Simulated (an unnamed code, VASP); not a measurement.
# HfSeS (1T-HfSSe monolayer) in two plane-wave programs, part 2 of 2

One calculation is typed for both programs; each brings its own data sets. How far apart do they land? Of the first pair: The structure shown is the start of the unnamed-code relaxation below; VASP solves that cell, so the two are compared at the walk's first step.

VASP 6.6.1 and the unnamed code.

So far: Set-up; the unnamed code: relaxation, PBE with D3(BJ); VASP: single point, PBE with D3(BJ), start cell, pair 1.

### Step 4. Differences

Known differences besides the potentials themselves: the unnamed code cuts the interaction across the vacuum, VASP repeats the sheet with a dipole correction (LDIPOL); the data sets hold 48 valence electrons in the unnamed code (on its default PAW (the set named soft_2) files) and 22 in VASP; the cutoff is 420 eV in the unnamed code and 400 eV in VASP. Total energies have different zeros and are not compared.

Forces (eV/Å; atoms numbered as in POSCAR):

| atom | unnamed code x, y, z | VASP x, y, z |
| --- | --- | --- |
| Se1 | 0.000, 0.000, 1.798 | 0.000, 0.000, 1.842 |
| Hf2 | 0.000, 0.000, -0.068 | 0.000, 0.000, -0.054 |
| S3 | 0.000, 0.000, -1.730 | 0.000, 0.000, -1.788 |

The forces differ by 25 meV/Å r.m.s., which is 2.9 % of the r.m.s. force of 0.856 eV/Å (both taken over all components). Where the cell holds vacuum, a pressure given here is an average over it and none of the material.

### Step 5. The unnamed code: relaxation, PBE with D3(BJ)

This run makes the geometry at which the two programs are then compared.

The structure compared here is the end of the unnamed-code relaxation.

This is the run of step 2 again, met here at its other cell.

### Step 6. VASP: single point, PBE with D3(BJ), relaxed cell, pair 2

The same cell, functional, mesh and smearing now go to VASP, with its own data sets.

Contents of INCAR:

```
SYSTEM = HfSeS
PREC = Accurate
ENCUT = 400
EDIFF = 1E-06
NELM = 120
ISMEAR = -1
SIGMA = 0.05
LREAL = .FALSE.
ALGO = Normal
GGA = PE
IVDW = 12
NBANDS = 17
LASPH = .TRUE.
LORBIT = 11
LWAVE = .FALSE.
LCHARG = .FALSE.
ISIF = 2
LDIPOL = .TRUE.
IDIPOL = 3
DIPOL = 0.5 0.5 0.501
LVHAR = .TRUE.
GGA_COMPAT = .FALSE.
EFERMI = MIDGAP
NELMDL = -8
```

Contents of POSCAR:

```
HfSeS
1.0
    3.6745320508      0.0000000000      0.0000000000
   -1.8372660254      3.1822381030      0.0000000000
    0.0000000000      0.0000000000     37.7621215742
Se Hf S
1 1 1
Direct
    0.6666666667      0.3333333333      0.4598265253
    0.0000000000      0.0000000000      0.5031390840
    0.3333333333      0.6666666667      0.5402479799
```

Contents of KPOINTS:

```
Automatic mesh
0
Gamma
12 12 1
0 0 0
```

The projector-augmented-wave data sets are Se, Hf_pv and S (PBE family, release 64).

Command:

```sh
mpirun -np 1 vasp_std
```

Numbers of over 12 decimals in the logs are rounded to 6 here.

The log of the run:

```text
[... set-up lines as in an earlier step ...]
 entering main loop
       N       E                     dE             d eps       ncg     rms          rms(c)
DAV:   1     0.107166497156E+03    0.10717E+03   -0.78806E+03   822   0.714E+02
DAV:   2    -0.888876767093E+01   -0.11606E+03   -0.11136E+03   883   0.151E+02
DAV:   3    -0.233375475621E+02   -0.14449E+02   -0.14410E+02   906   0.553E+01
DAV:   4    -0.235586313435E+02   -0.22108E+00   -0.22045E+00   954   0.875E+00
[...]
DAV:  25    -0.219431710231E+02   -0.24096E-05   -0.26183E-08   703   0.514E-04    0.362E-04
DAV:  26    -0.219431734776E+02   -0.24545E-05   -0.51474E-08   645   0.547E-04    0.477E-04
DAV:  27    -0.219431742813E+02   -0.80376E-06   -0.10675E-08   720   0.272E-04
   1 F= -.22667403E+02 E0= -.22667390E+02  d E =-.259297E-04
```

OUTCAR, selected parts (step 6):

```text
 Edisp (eV)   -0.72423

  Total      -0.20725    -0.20725    -0.17977     0.00000     0.00000     0.00000
  in kB      -0.75199    -0.75199    -0.65230     0.00000     0.00000     0.00000
  external pressure =       -0.72 kB  Pullay stress =        0.00 kB

 POSITION                                       TOTAL-FORCE (eV/Angst)
 -----------------------------------------------------------------------------------
      1.83727      1.06075     17.36403         0.000000     -0.000000      0.047062
      0.00000      0.00000     18.99960        -0.000000      0.000000      0.007711
     -0.00000      2.12149     20.40091        -0.000000      0.000000     -0.054773
 -----------------------------------------------------------------------------------
    total drift:                               -0.000000     -0.000000     -0.000191

  FREE ENERGIE OF THE ION-ELECTRON SYSTEM (eV)
  ---------------------------------------------------
  free  energy   TOTEN  =       -22.6674032842 eV

  energy  without entropy=      -22.6673773544  energy(sigma->0) =      -22.66739032

[... 1 part as in an earlier step ...]

[... 2 further parts left out ...]
[key lines of the parts left out:]
E-fermi :  -3.9250
```

### Step 7. Side by side

What differs besides the data sets and the points named for the pairs above, as far as they apply: the data sets hold 48 valence electrons in the unnamed code (on its default PAW (the set named soft_2) files) and 22 in VASP. Total energies have different zeros and are not compared.

Compared:

| quantity | unnamed code | VASP | difference |
| --- | --- | --- | --- |
| gap on the k mesh (eV) | 0.727 | 0.738 | -0.011 |

Forces (eV/Å; atoms numbered as in POSCAR):

| atom | unnamed code x, y, z | VASP x, y, z |
| --- | --- | --- |
| Se1 | 0.000, 0.000, 0.000 | 0.000, 0.000, 0.047 |
| Hf2 | 0.000, 0.000, -0.002 | 0.000, 0.000, 0.008 |
| S3 | 0.000, 0.000, 0.002 | 0.000, 0.000, -0.055 |

The forces differ by 25 meV/Å r.m.s., where the r.m.s. force is 0.001 eV/Å in the unnamed code and 0.024 eV/Å in VASP: the atoms lie near their places of rest in the unnamed code, so a percentage would say little (all taken over all components). A gap on the mesh is an upper bound, since the band edges may lie between its points; neither run holds spin-orbit coupling, which can move the band edges of a compound of Hf. Where the cell holds vacuum, a pressure given here is an average over it and none of the material.

### Step 8. Other set-ups

Further runs change the set-up of one program: the unnamed code's method, potentials or start, or VASP's data sets, cutoff or form of LDA. The table gives the unnamed code less VASP for each quantity, since a change that brings one quantity closer may part another.

| run | r.m.s. force difference (meV/Å) | gap on the k mesh (eV) |
| --- | --- | --- |
| as above | 25 | -0.011 |
| VASP with the data sets Se_sv_GW, Hf_sv and S and a cutoff of 620 eV | 27 | -0.012 |

### Step 9. Results

- r.m.s. force difference (single point, PBE with D3(BJ), start cell, pair 1): 2.9 % of the r.m.s. force
- r.m.s. force difference (single point, PBE with D3(BJ), relaxed cell, pair 2): 25 meV/Å

In words: The r.m.s. force difference is 25 meV/Å (single point, PBE with D3(BJ), relaxed cell, pair 2), beyond the 12 meV/Å picked in this series as the mark of a large difference. The data sets hold unlike numbers of valence electrons (48 in the unnamed code and 22 in VASP), so part of the differences may come from the potentials. For single point, PBE with D3(BJ), relaxed cell, pair 2, no further run moves any of the tabulated differences by more than a quarter of its size. How closely two codes agree says nothing of how well the functional describes the real material.

[Lines on the potential files, build, host, timing and source positions are cut from VASP's logs without a mark.]

[Logs are printed without paths, hosts, clocks, repeated set-up lines and the standing remarks that a program may print on its own settings, such as how far it seeks lower states.]

[Hosts, paths, dates, database ids (printed as entryN), source tags and the programs' standing remarks are cut or masked in the printed files.]

[VASP runs that did not converge can be left out without a line of their own.]
